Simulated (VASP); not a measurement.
A 63-atom supercell of GaAs (zinc blende) holds Ga vacancy in charge state -2. Its energy is computed twice, with the total moment held at 1 and at 3 μB, each time at a geometry relaxed with PBE and not relaxed further. Method: HSE06 screened hybrid, VASP's PBE PAW potentials (set 64) (plane waves; VASP). Run with PREC = Normal, LREAL = Auto, ISYM = 0, NELECT = 255.0, EDIFF = 1E-5, 400 eV cut-off, 1×1×1 Γ-centred mesh, Gaussian smearing of 0.050 eV, potentials Ga As.

The cell is charged, with a uniform compensating background. The supercell is sampled at Γ alone, which is coarse: total energies, pressure and levels can be off, energies of defects by several tenths of an eV.

Task: Which spin state lies lower, and by how much?

Result: The state with 1 μB lies lower, by 0.54 eV. The vacancy's t2 level holds five electrons here, so it has one unpaired spin at most. The state with 3 μB moves an electron into a conduction-band-like state spread over the cell, so the difference is that of an excitation into the host, not of two spin arrangements within the vacancy.

The cell is a supercell with a defect, built from GaAs (zinc blende). The cell's shape comes from a PBE relaxation.
